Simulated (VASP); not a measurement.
BiB2As: single point with r2SCAN

BiB2As:

```
CELL_PARAMETERS angstrom
1.81775 1.04948 5.96274
-1.81775 1.04948 5.96274
0.00000 -2.09896 5.96274
ATOMIC_POSITIONS crystal
As 0.00191 0.00191 0.00191
Bi 0.49922 0.49922 0.49922
B 0.63266 0.63266 0.63266
B 0.11620 0.11620 0.11620
```

The cell was built by a generator and needn't be a form met in nature.

- Program: VASP 6.6.1
- Task: single point
- Functional: r2SCAN
- Potentials or basis: VASP PAW PBE potentials, release 64 (As, Bi_d, B)
- Cutoff: 520 eV
- k mesh: 6 × 6 × 6
- Occupations: gaussian, width 0.01 eV
- Spin: no spin polarisation

```json
{"Pressure": "-0.1 GPa", "Largest force": "0.025 eV/Å", "Band gap on the k mesh": "0.47 eV, indirect (least direct gap 0.66 eV)"}
```

Forces on the atoms (eV/Å):
```
As   0.000  0.000 -0.013
Bi   0.000  0.000 -0.013
B    0.000  0.000  0.002
B    0.000  0.000  0.025
```

Stress tensor (GPa, compression positive):
```
-0.02  0.00  0.00
 0.00 -0.02  0.00
 0.00  0.00 -0.15
```

Levels at points of the mesh, in eV from the valence-band top:
| k point | band 11 | band 12 | band 13 | band 14 | band 15 | band 16 |
| --- | --- | --- | --- | --- | --- | --- |
| (0.00, 0.00, 0.00) | -0.72 | 0.00 | 0.00 | 0.66 | 1.89 | 2.52 |
| (0.50, 0.00, 0.00) | -4.81 | -4.20 | -2.81 | 1.01 | 2.53 | 4.12 |
| (0.50, 0.50, 0.00) | -4.57 | -2.22 | -1.97 | 0.47 | 0.84 | 1.40 |
| (0.50, 0.50, 0.50) | -2.49 | -0.71 | -0.71 | 0.62 | 2.50 | 3.36 |

It took 3.5 min on 1 thread of Intel(R) Xeon(R) Platinum 8488C (Sapphire Rapids), with other jobs on the host, peak memory 0.38 GiB.

Caveat: the PAW data sets were made with another functional, which shifts forces and pressure a little; spin-orbit coupling is left out, which as a rule narrows the gap of such compounds by several tenths of an eV. A k mesh can miss the band edges.
